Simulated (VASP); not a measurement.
# CBrClF₂: constrained RPA: interaction by choice of target states

CBrClF₂, molecule in box, 5 atoms in the cell. PBE, constrained RPA for the effective Coulomb interaction; PAW potentials F_GW, C_GW, Cl_GW, Br_GW (PBE set).

Empty bands asked for: 150; Cutoff of the response function (eV): 100.

## Input

INCAR.step1:
```
SYSTEM = CBrClF2
ENCUT = 420 ; PREC = Accurate
ISMEAR = -1 ; SIGMA = 0.02
LASPH = .True. ; EDIFF = 1E-7
GGA = PE ; ALGO = Normal
NELM = 150 ; LWAVE = .True.
LCHARG = .False.
```

INCAR.step2, as INCAR.step1 but for:
```
- ALGO = Normal
- NELM = 150
+ ALGO = Exact
+ NELM = 1
+ NBANDS = 166
+ LOPTICS = .True.
```

INCAR.step3:
```
SYSTEM = CBrClF2
ENCUT = 420 ; PREC = Accurate
ISMEAR = -1 ; SIGMA = 0.02
LASPH = .True. ; GGA = PE
ALGO = CRPA ; NBANDS = 168
ENCUTGW = 100 ; PRECFOCK = Fast
LOCALIZED_BASIS = BLOCH ; LWAVE = .False.
LCHARG = .False. ; NCRPA_BANDS = 16
NTARGET_STATES = 16
```

INCAR.step4, as INCAR.step3 but for:
```
- NCRPA_BANDS = 16
- NTARGET_STATES = 16
+ NCRPA_BANDS = 16 17
+ NTARGET_STATES = 16 17
```

INCAR.step5 to INCAR.step6 change the same tags again: NCRPA_BANDS = 15 16 17 18, 14 15 16 17 18 19; NTARGET_STATES = 15 16 17 18, 14 15 16 17 18 19.

INCAR.step7, as INCAR.step6 but for:
```
- NCRPA_BANDS = 14 15 16 17 18 19
- NTARGET_STATES = 14 15 16 17 18 19
+ NTARGET_STATES = 16 17
```

KPOINTS:
```
k-points
0
Gamma
  1 1 1
```

POSCAR:
```
CBrClF2
1.0
    7.4300000000      0.0000000000      0.0000000000
    0.0000000000      8.0500000000      0.0000000000
    0.0000000000      0.0000000000      7.8100000000
F C Cl Br
2 1 1 1
Direct
    0.3699125200      0.4559192600      0.6475928300
    0.6300874800      0.3413478200      0.6318822000
    0.5165746900      0.4420186400      0.5520742600
    0.4593741600      0.3571118000      0.3524071700
    0.6269650100      0.6586521800      0.5281562000
```

Commands (each step's output is kept before the next begins):
```
cat potpaw_PBE.64/F_GW/POTCAR potpaw_PBE.64/C_GW/POTCAR potpaw_PBE.64/Cl_GW/POTCAR potpaw_PBE.64/Br_GW/POTCAR > POTCAR
cp INCAR.step1 INCAR
mpirun -np 4 vasp_std > vasp.out
cp INCAR.step2 INCAR
mpirun -np 4 vasp_std > vasp.out
cp INCAR.step3 INCAR
mpirun -np 4 vasp_std > vasp.out
rm WFULL*.tmp
cp INCAR.step4 INCAR
mpirun -np 4 vasp_std > vasp.out
rm WFULL*.tmp
cp INCAR.step5 INCAR
mpirun -np 4 vasp_std > vasp.out
rm WFULL*.tmp
cp INCAR.step6 INCAR
mpirun -np 4 vasp_std > vasp.out
rm WFULL*.tmp
cp INCAR.step7 INCAR
mpirun -np 4 vasp_std > vasp.out
```

## Result

- Smallest screened Coulomb mean in the table (eV): 5.85
- Largest (eV): 7.57

Interaction by choice of target states:

| Target states | Number of target states | Screened Coulomb mean (eV) | Screened exchange between states (eV) | Bare exchange between states (eV) |
|---|---|---|---|---|
| HOMO | 1 | 7.57 | - | - |
| HOMO and LUMO | 2 | 6.79 | 0.28 | 0.40 |
| HOMO-1 to LUMO+1 | 4 | 5.85 | 0.20 | 0.27 |
| full screening, integrals of HOMO and LUMO | 2 | 6.78 | 0.24 | 0.40 |

Limits: the cutoff lies under the usual one of these potentials, so the numbers hold a basis-set error; the molecule sits in a small periodic box, whose images bear on all the integrals, and no larger one was tried; the means run over equal and unlike pairs of target states, whose integrals can move in opposite directions.

VASP 6.6.1 took 1134 s on 4 cores (Intel Xeon 6975P-C (Granite Rapids)), a shared host.
